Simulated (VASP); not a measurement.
OSZICAR of a VASP run on MnSb (space group P6_3/mmc):

OSZICAR:
```
       N       E                     dE             d eps       ncg     rms          rms(c)
DAV:   1     0.228696672443E+03    0.22870E+03   -0.15035E+04  1840   0.944E+02
DAV:   2    -0.178591930597E+02   -0.24656E+03   -0.23753E+03  1618   0.306E+02
DAV:   3    -0.302343276032E+02   -0.12375E+02   -0.12076E+02  1924   0.762E+01
DAV:   4    -0.304758544469E+02   -0.24153E+00   -0.24058E+00  1678   0.101E+01
DAV:   5    -0.304802155860E+02   -0.43611E-02   -0.43602E-02  1824   0.160E+00    0.155E+01
DAV:   6    -0.317860378196E+02   -0.13058E+01   -0.35290E+01  1666   0.566E+01    0.217E+01
DAV:   7    -0.281431085210E+02    0.36429E+01   -0.15324E+01  1614   0.407E+01    0.627E+00
DAV:   8    -0.282741779700E+02   -0.13107E+00   -0.86166E-01  1642   0.511E+00    0.274E+00
DAV:   9    -0.282650672512E+02    0.91107E-02   -0.16582E-01  1644   0.316E+00    0.134E+00
DAV:  10    -0.282661061280E+02   -0.10389E-02   -0.14353E-02  1686   0.676E-01    0.776E-01
DAV:  11    -0.282668123832E+02   -0.70626E-03   -0.14683E-03  1706   0.308E-01    0.381E-01
DAV:  12    -0.282672906309E+02   -0.47825E-03   -0.13951E-03  1724   0.326E-01    0.129E-01
DAV:  13    -0.282672882399E+02    0.23910E-05   -0.23721E-04  1694   0.113E-01    0.710E-02
DAV:  14    -0.282672927094E+02   -0.44695E-05   -0.28163E-05  1648   0.407E-02    0.293E-02
DAV:  15    -0.282672930205E+02   -0.31104E-06   -0.19742E-06  1194   0.139E-02
   1 F= -.28267293E+02 E0= -.28195804E+02  d E =-.142978E+00  mag=     6.7057
```

Q: Which electronic solver shows in the log?

A: It is blocked Davidson (ALGO = Normal, or the opening steps of other solvers). The INCAR had ALGO = Normal.

Q: How was spin treated?

A: Collinear spin (ISPIN = 2): the summary line carries one mag value, 6.71 μB in the cell.

Q: Can the final energy be trusted as converged?

A: The calculation finished and met its thresholds. It stopped with EDIFF = 1E-6, NELM = 100 (PBEsol GGA, plane waves, VASP's PBE PAW potentials (set 64)).  The run has a spin-polarised start. Other spin orders were not tried in this run.

The structure comes from a computed database's MnSb entry (P6_3/mmc); how it stands against other phases isn't given here. The cell was not relaxed at this level. The k-mesh is coarse (spacing up to 0.35 per Å, 2π included), so the numbers may not be converged in it. The run is one of a series of settings (GGA = PS against the base run), some of them coarse on purpose.
